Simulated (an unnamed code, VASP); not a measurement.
# HfO2 in two plane-wave programs, part 2 of 2

One calculation is typed for both programs; each brings its own data sets. How far apart do they land? The cell is taken from a series of runs on this material, whose earlier steps may have relaxed, scaled, displaced or heated it; both programs get it as it stands.

VASP 6.6.1 and the unnamed code.

So far: The starting structure; VASP: single point, HSE06.

**3. The unnamed code: single point, HSE06**

Level of this step: the unnamed code beside VASP: Kohn-Sham DFT, plane waves, HSE06 (unnamed code).

The unnamed code runs on its PAW soft_1 files.

The same cell, functional, mesh and smearing now go to the unnamed code.

input.yaml

```yaml
crystal:
  lattice:
    - [0.0, 2.5715817881, 2.5715817881]
    - [2.5715817881, 0.0, 2.5715817881]
    - [2.5715817881, 2.5715817881, 0.0]
  atoms:
    - { symbol: Hf, position: [0.0, 0.0, 0.0] }
    - { symbol: O, position: [0.25, 0.25, 0.25] }
    - { symbol: O, position: [0.75, 0.75, 0.75] }
kpoints:
  mp_grid: { grid: [6, 6, 6] }
scf:
  occupations: { method: fermi_dirac, width: 0.02 }
hamiltonian:
  xc: hse06
  pseudopotentials: { kind: paw, paw: { folder: soft_1 } }
basis:
  ecutwfc: 600
output:
  forces: true
  stress: true
```

Command:

```
> dft run input.yaml --threads 8 --pin off --max-ram 18432MiB --backend cpu --events-out ev --progress --plain --runs-dir out
```

Numbers of over 12 decimals in the logs are rounded to 6 here.

Log:

```text
Warning: output.stress: scf.convergence.dr2_threshold = 1e-7 eV (the SCF's general default) is looser than the 3e-10 eV advised for a printed stress (1e-10 eV for each atom of the cell: 3). What an SCF threshold leaves in a stress goes as its square root, and in the free energy as the threshold itself, and one threshold admits the most on a small cell: [figures from the program's tests cut] Set scf.convergence.dr2_threshold to 3e-10 eV or tighter. The threshold is an SCF's pass mark: one that does not reach it within its budget of iterations ends unconverged, or closes short of it on a stop that the run arms, and scf.convergence.dr2_threshold's page says what that costs each kind of run
Warning: output.stress: scf.exx.energy_threshold = 1e-6 eV is looser than the 3e-8 eV advised for a stress under a hybrid functional (1e-8 eV for each atom of the cell: 3). Every SCF of the exchange loop can meet its threshold on dr2 while the loop round them stops early: no threshold on dr2 bounds what that leaves in the stress. Set scf.exx.energy_threshold to 3e-8 eV or tighter. The threshold is the loop's pass mark: a loop that does not reach it within its budget of cycles ends unconverged, and scf.exx.energy_threshold's page has the law
Engine: dft, aarch64-unknown-linux-gnu
Pseudopotentials: kind: paw
Pseudopotential: Hf, paw, valence charge 26, recommended cutoff 420 eV (normal), soft_1/Hf.paw
Pseudopotential: O, paw, valence charge 6, recommended cutoff 420 eV (normal), soft_1/O.paw
Functional definition: HSE06
  parameter a = 0.25
  parameter omega = 0.11/bohr
  exchange = pbe_x - a*pbe_x_sr(omega) + a*exact_x_sr(omega)
  correlation = pbe_c
Crystal: 3 atoms, lattice volume = 34.012 Å³
Basis set: ecut = 600 eV, 1139 PW (Γ), exchange–correlation on 60×60×60 points (8 copies of the dense FFT grid, shifted against one another)
Bands: 23, of which v1, the nominal top of the filled ones, is band 19 counted from 1 (18 counted from 0)
Symmetry: 48 space group operations
Space group: Fm-3m (ITA 225), of the structure as read, at distance tolerance 3.2e-5 Å
k-points: 16 of 216
Non-local potential: Hf, projectors of the file, l = 0: 3, l = 1: 2, l = 2: 2, l = 3: 3
Non-local potential: O, projectors of the file, l = 0: 2, l = 1: 2, l = 2: 1
PAW form: soft (Blöchl's): semilocal exchange-correlation on the pseudo side does not see the compensation charge
PAW frozen core: Hf, regenerated for the run's functional, and the local potential with it (the file was generated under x = pbe(κ = 0.804, μ = 0.219515), c = pbe(β = 0.066725))
PAW frozen core: O, regenerated for the run's functional, and the local potential with it (the file was generated under x = pbe(κ = 0.804, μ = 0.219515), c = pbe(β = 0.066725))
PAW one-centre angular grid: Hf, 590 points (default); XC on 64 Gauss nodes
PAW one-centre angular grid: O, 110 points (default); XC on 96 Gauss nodes
Initial density: superposition of atomic densities (chi_scale 0.1, normalization cell, long waves kept (reshape's long-wave potential 0.00 eV rms))
Initial wavefunctions: pseudopotential atomic-orbital guess
Functional: x = pbe(κ = 0.804, μ = 0.219515), c = pbe(β = 0.066725), warm-up for x = pbe(κ = 0.804, μ = 0.219515) + 0.25 (exact − pbe) at short range (hse, ω = 0.207870 Å⁻¹), c = pbe(β = 0.066725); HSE06 as pw.x's `hse` composes it (authors' and Libxc's form: `xc: wpbeh`)
SCF iter   1: F=—  HF=-16862.613738 eV  |F-HF|=—  |Δ(HF+E_count)|=         —  Δρ=8.24e-2  dr2=1.65e0  ethr=1.00e-1  ⟨swp⟩=4.1  Hψ=937  notcnv=0
preconditioner: auto → none  [insulator: Δε(μ)=3.099 eV  Ē_g=19.114 eV  σ=0.020 eV  W_gap=1.00  n_scr=14 (ndim 8)  ℏωp=38.2 eV  f_vac=0.005  D(μ)=0.00/eV (n_scr^D=0)]
SCF iter   2: F=—  HF=-16862.235192 eV  |F-HF|=—  |Δ(HF+E_count)|=   3.79e-1  Δρ=3.02e-2  dr2=1.69e-1  ethr=4.33e-3  ⟨swp⟩=4.1  Hψ=978  notcnv=0  defer=2
SCF iter   3: F=—  HF=-16862.252061 eV  |F-HF|=—  |Δ(HF+E_count)|=   1.69e-2  Δρ=1.05e-2  dr2=1.69e-2  ethr=4.44e-4  ⟨swp⟩=4.1  Hψ=968  notcnv=0  defer=2
SCF iter   4: F=—  HF=-16862.251748 eV  |F-HF|=—  |Δ(HF+E_count)|=   3.13e-4  Δρ=4.75e-3  dr2=4.35e-3  ethr=4.46e-5  ⟨swp⟩=4.6  Hψ=1252  notcnv=0  defer=1
SCF iter   5: F=—  HF=-16862.257122 eV  |F-HF|=—  |Δ(HF+E_count)|=   5.37e-3  Δρ=6.67e-3  dr2=1.28e-2  ethr=1.14e-5  ⟨swp⟩=5.0  Hψ=1109  notcnv=0
iter 6 solved again at ethr=8.93e-7 eV; its pass at ethr=1.14e-5 eV (dr2=3.39e-4 eV) is discarded
SCF iter   6: F=-16862.253600 eV  HF=-16862.253971 eV  |F-HF|=3.70e-4  |Δ(HF+E_count)|=   3.15e-3  Δρ=1.06e-3  dr2=3.32e-4  ethr=8.93e-7  ⟨swp⟩=3.2  Hψ=1718  notcnv=0
SCF 1 stopped early in 6 iterations: F = -16862.253600 eV  dr2 = 3.32e-4
  greatest PAW one-centre occupation: 0.999 electrons in one spin orbital (limit 2), on the Hf atom at site 0 (counted from 0), in its partial waves of l = 3
Initial density: handed on by an earlier stage of this run
Initial wavefunctions: those handed on with the density
Functional: x = pbe(κ = 0.804, μ = 0.219515) + 0.25 (exact − pbe) at short range (hse, ω = 0.207870 Å⁻¹), c = pbe(β = 0.066725); HSE06 as pw.x's `hse` composes it (authors' and Libxc's form: `xc: wpbeh`)
[...]
SCF iter   3: F=—  HF=-16862.354900 eV  |F-HF|=—  |Δ(HF+E_count)|=   5.12e-3  Δρ=3.27e-3  dr2=4.89e-3  ethr=8.74e-6  ⟨swp⟩=5.0  Hψ=1047  notcnv=0
[...]
SCF iter   5: F=—  HF=-16862.372731 eV  |F-HF|=—  |Δ(HF+E_count)|=   1.15e-3  Δρ=1.12e-3  dr2=5.36e-4  ethr=7.68e-6  ⟨swp⟩=3.2  Hψ=802  notcnv=0
SCF iter   6: F=—  HF=-16862.372567 eV  |F-HF|=—  |Δ(HF+E_count)|=   1.64e-4  Δρ=1.71e-4  dr2=2.38e-5  ethr=1.22e-6  ⟨swp⟩=4.0  Hψ=874  notcnv=0
SCF iter   7: F=-16862.372790 eV  HF=-16862.372795 eV  |F-HF|=4.84e-6  |Δ(HF+E_count)|=   2.28e-4  Δρ=1.30e-4  dr2=3.67e-6  ethr=1.74e-8  ⟨swp⟩=5.2  Hψ=1309  notcnv=0
SCF 2 stopped early in 7 iterations: F = -16862.372790 eV  dr2 = 3.67e-6
  greatest PAW one-centre occupation: 1.002 electrons in one spin orbital (limit 2), on the Hf atom at site 0 (counted from 0), in its partial waves of l = 0
hybrid outer 1: dexx = +2.052e-2 eV, tail = 6.81e-4 eV
Exchange kernel: α = 0.2500, screened, ω = 0.2079 Å⁻¹, Wigner–Seitz truncation, v(0) = 1045.8603 eV·Å³, q-mesh 6×6×6, nearest image of the exchange supercell L = 21.82 Å, pair-density grid 18×18×18, without the augmentation charges, whose exchange is taken in its separable form by FFT convolution over the k-point mesh (sized by the pseudopotential files, 24×24×24 at the most), smooth part of the exact exchange by density-matrix convolution
Frozen-core exchange: fock
SCF iter   1: F=—  HF=-16862.372083 eV  |F-HF|=—  |Δ(HF+E_count)|=         —  Δρ=1.76e-4  dr2=4.69e-6  ethr=8.96e-6  ⟨swp⟩=2.5  Hψ=744  notcnv=0
preconditioner: auto → none  [insulator: Δε(μ)=5.263 eV  Ē_g=21.341 eV  σ=0.020 eV  W_gap=1.00  n_scr=14 (ndim 8)  ℏωp=38.2 eV  f_vac=0.076  D(μ)=0.00/eV (n_scr^D=0)]
SCF iter   2: F=—  HF=-16862.372094 eV  |F-HF|=—  |Δ(HF+E_count)|=   1.13e-5  Δρ=6.53e-5  dr2=1.02e-6  ethr=1.16e-8  ⟨swp⟩=4.2  Hψ=1180  notcnv=0
SCF iter   3: F=—  HF=-16862.372094 eV  |F-HF|=—  |Δ(HF+E_count)|=   1.12e-7  Δρ=2.89e-5  dr2=1.30e-7  ethr=2.39e-9  ⟨swp⟩=3.9  Hψ=804  notcnv=0
SCF iter   4: F=—  HF=-16862.372094 eV  |F-HF|=—  |Δ(HF+E_count)|=   6.79e-7  Δρ=1.26e-5  dr2=4.35e-8  ethr=1.71e-10  ⟨swp⟩=4.6  Hψ=1262  notcnv=0  defer=1
SCF iter   5: F=-16862.372094 eV  HF=-16862.372094 eV  |F-HF|=1.82e-11  |Δ(HF+E_count)|=   1.25e-8  Δρ=5.39e-7  dr2=5.87e-10  ethr=1.10e-10  ⟨swp⟩=4.0  Hψ=826  notcnv=0
SCF 3 converged in 5 iterations: F = -16862.372094 eV  dr2 = 5.87e-10
  Residual-converged pass: ⟨swp⟩=2.9  Hψ=729  notcnv=0  max |occ|·‖R‖ = 2.4e-6 eV (tolerance 2.4e-6 eV)  dr2=5.86e-10  dr2_onsite=7.53e-11  max |Δocc| = 0.0e0
hybrid outer 2: dexx = +2.408e-6 eV, tail = 1.64e-7 eV, Δε = 6.75e-3 eV (about 2.70e-4 eV left of the loop's levels)
Exchange kernel: α = 0.2500, screened, ω = 0.2079 Å⁻¹, Wigner–Seitz truncation, v(0) = 1045.8603 eV·Å³, q-mesh 6×6×6, nearest image of the exchange supercell L = 21.82 Å, pair-density grid 18×18×18, without the augmentation charges, whose exchange is taken in its separable form by FFT convolution over the k-point mesh (sized by the pseudopotential files, 24×24×24 at the most), smooth part of the exact exchange by density-matrix convolution
Frozen-core exchange: fock
SCF iter   1: F=—  HF=-16862.372094 eV  |F-HF|=—  |Δ(HF+E_count)|=         —  Δρ=3.97e-6  dr2=2.88e-9  ethr=2.16e-9  ⟨swp⟩=4.6  Hψ=817  notcnv=0
preconditioner: auto → none  [insulator: Δε(μ)=5.265 eV  Ē_g=21.342 eV  σ=0.020 eV  W_gap=1.00  n_scr=14 (ndim 8)  ℏωp=38.2 eV  f_vac=0.076  D(μ)=0.00/eV (n_scr^D=0)]
SCF iter   2: F=-16862.372094 eV  HF=-16862.372094 eV  |F-HF|=1.35e-10  |Δ(HF+E_count)|=   1.05e-9  Δρ=1.26e-6  dr2=4.58e-10  ethr=7.01e-12  ⟨swp⟩=4.2  Hψ=1087  notcnv=0
SCF 4 converged in 2 iterations: F = -16862.372094 eV  dr2 = 4.58e-10
  Residual-converged pass: ⟨swp⟩=2.4  Hψ=623  notcnv=0  max |occ|·‖R‖ = 2.4e-6 eV (tolerance 2.4e-6 eV)  dr2=4.52e-10  dr2_onsite=6.88e-11  max |Δocc| = 0.0e0
hybrid outer 3: dexx = +1.573e-9 eV, tail = 1.22e-9 eV, Δε = 9.21e-5 eV (about 1.68e-5 eV left of the loop's levels), ΔF = 8.67e-19 eV/Å (tail 8.09e-19)
hybrid SCF converged: 3 outer / 14 inner (+6 warm-up), last move |dexx| = 1.57e-9 eV, tail = 1.22e-9 eV
Stability not checked: this state was not tested for a lower state beside it, because the functional holds exact exchange (a hybrid, or Hartree-Fock), whose exchange loop this test does not read (fock_operator; see scf.lower_state_search)
Free energy (F): -16862.372094 eV
Frozen-core exchange: fock
Harris-Foulkes:  -16862.372094 eV  (|F-HF|=1.35e-10)
Internal energy: -16862.372094 eV  (E = F + TS)
E sigma→0 (E₀):  -16862.372094 eV
Fermi energy:    15.623100 eV
--- Per-component energies (eV) ---
  E_band       = -126.327749
  E_kinetic    = 737.012909
  E_local      = -7089.453549  (includes V_loc(G=0)·N_el)
  E_nonlocal   = 151.146802
  E_hartree    = 3369.064489
  E_xc         = -324.456435
  E_vxc        = -345.045754  (∫ρ·V_xc dr)
  E_exx        = -154.294238  (= α·E_x^exact, valence–valence)
  E_paw        = -7941.279955  (= ΣΔE_a)
  E_vpaw       = -9.528217  (= ΣTr[D̂ρ^β])
  E_aug_tail   = 0.000377  (compensation charges beyond the density's cutoff)
  E_ewald      = -5611.211405
  E_core_change = 1.098913  (= ΣΔE_core)
  E_smearing   = -0.000000  (= −TS)
  E_closure    = -0.000000  (closes the sum)
  Σ components = -16862.372094   (vs F -16862.372094, Δ=-3.64e-12)
--- Forces (eV/Å), atoms counted from 1 ---
  atom   1  Hf     0.00000000    -0.00000000     0.00000000
  atom   2  O      0.00000000     0.00000000     0.00000000
  atom   3  O     -0.00000000     0.00000000     0.00000000
  max |Σ_I F_I| component: 2.10e-30 eV/Å
--- Stress (GPa, compression-positive) ---
      -12.426014      -0.000000       0.000000
       -0.000000     -12.426014      -0.000000
       -0.000000      -0.000000     -12.426014
  P = ⅓ Tr σ = -12.4260 GPa (-124.260 kbar)
--- Band table (eV; the first three rows and the last of 16) ---
  k-point 0: bands = [... 15 lower, 7.4692, 12.3371, 12.3371, 12.3371, 18.4323]
  k-point 1: bands = [... 15 lower, 8.1856, 11.5643, 11.9029, 11.9029, 18.8501]
  k-point 2: bands = [... 15 lower, 9.5316, 10.3095, 11.2539, 11.2539, 19.2178]
  k-point 15: bands = [... 15 lower, 9.7802, 10.8225, 11.5091, 12.8346, 18.9354]
  guard bands above this table: 3 of the run's 23 bands. The solve was not asked for them (output.publish_guard_bands: true or output.eigenvalues: true publishes all)
```

Together with a second run for the bands (not shown), it took 2.9 min on 8 threads of Arm Neoverse V2, shared host.

The column dr2 measures how far the density is from self-consistency, as an energy; F and HF (Harris–Foulkes) agree once it is small.

The run ends at a pressure of -12.43 GPa.

**4. Side by side**

Known differences besides the potentials themselves: exact exchange at q = 0 is treated differently, which shows on coarse meshes; VASP keeps PBE cores, the unnamed code makes them for the functional; the data sets hold 38 valence electrons in the unnamed code (on its PAW soft_1 files) and 22 in VASP; the cutoff is 600 eV in the unnamed code and 520 eV in VASP; VASP takes a coarser grid for exact exchange (PRECFOCK = Fast). Total energies have different zeros and are not compared.

Compared:

| quantity | unnamed code | VASP | difference |
| --- | --- | --- | --- |
| pressure (GPa) | -12.43 | -16.79 | +4.37 |
| gap on the k mesh (eV) | 5.265 | 5.206 | +0.058 |

A gap on the mesh is an upper bound, since the band edges may lie between its points; neither run holds spin-orbit coupling, which can move the band edges of a compound of Hf.

**5. Summary of results**

```
difference in pressure (single point, HSE06)          : 4.4 GPa
difference in gap on the k mesh (single point, HSE06) : 0.058 eV
```

What this shows: The difference in pressure is 4.4 GPa (single point, HSE06), beyond the 1 GPa picked in this series as the mark of a large difference. The data sets hold unlike numbers of valence electrons (38 in the unnamed code and 22 in VASP), so part of the differences may come from the potentials. What causes the difference of the single point, HSE06 pair stays open here. How closely two codes agree says nothing of how well the functional describes the real material.

[Lines on the potential files, build, host, timing and source positions are cut from VASP's logs without a mark.]

[Logs are printed without paths, hosts, clocks, repeated set-up lines and the standing remarks that a program may print on its own settings, such as how far it seeks lower states.]

[Hosts, paths, dates, database ids (printed as entryN), source tags and the programs' standing remarks are cut or masked in the printed files.]

[VASP runs that did not converge can be left out without a line of their own.]
